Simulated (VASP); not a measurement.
OSZICAR of a VASP run on Mo:

### OSZICAR
```
       N       E                     dE             d eps       ncg     rms           ort
SDA:   1     0.799521637013E+01    0.79952E+01    0.00000E+00    14   0.522E-01   0.000E+00
CGA:   2     0.798441759507E+01   -0.10799E-01   -0.10796E-01    14   0.647E-01   0.452E-03
CGA:   3     0.797594177048E+01   -0.84758E-02   -0.84722E-02    14   0.206E-01  -0.136E-03
CGA:   4     0.797384696903E+01   -0.20948E-02   -0.20806E-02    14   0.458E-02  -0.165E-03
CGA:   5     0.797317904227E+01   -0.66793E-03   -0.66638E-03    14   0.164E-02  -0.407E-04
CGA:   6     0.797296678928E+01   -0.21225E-03   -0.21258E-03    14   0.412E-03   0.712E-05
CGA:   7     0.797290203525E+01   -0.64754E-04   -0.64819E-04    14   0.146E-03   0.344E-05
CGA:   8     0.797287158055E+01   -0.30455E-04   -0.30548E-04    14   0.662E-04  -0.270E-05
CGA:   9     0.797285925106E+01   -0.12329E-04   -0.12325E-04    14   0.207E-04   0.431E-06
CGA:  10     0.797285528760E+01   -0.39635E-05   -0.39483E-05    14   0.696E-05   0.140E-05
CGA:  11     0.797285382270E+01   -0.14649E-05   -0.14448E-05    14   0.208E-05   0.136E-05
CGA:  12     0.797285332753E+01   -0.49517E-06   -0.48794E-06    14   0.682E-06   0.499E-06
   1 F= 0.79728533E+01 E0= 0.79728533E+01  d E =-.195925E-31  mag=     6.0000
```

Q: Which electronic solver shows in the log?

A: It is steepest descent (the opening step of the all-band solvers) and then all-band conjugate gradients (ALGO = All or Conjugate). The INCAR had ALGO = All.

Q: How was spin treated?

A: Collinear spin (ISPIN = 2): the summary line carries one mag value, 6.00 μB in the cell.

Q: Can the final energy be trusted as converged?

A: Self-consistency was reached. It stopped with EDIFF = 1E-6, NELM = 200 (revTPSS meta-GGA, plane waves, VASP's PBE PAW potentials (set 64)).

The cell is a free atom in a box. The total moment is imposed (NUPDOWN = 6) and matches the septet ground state of Mo (4d⁵5s¹).
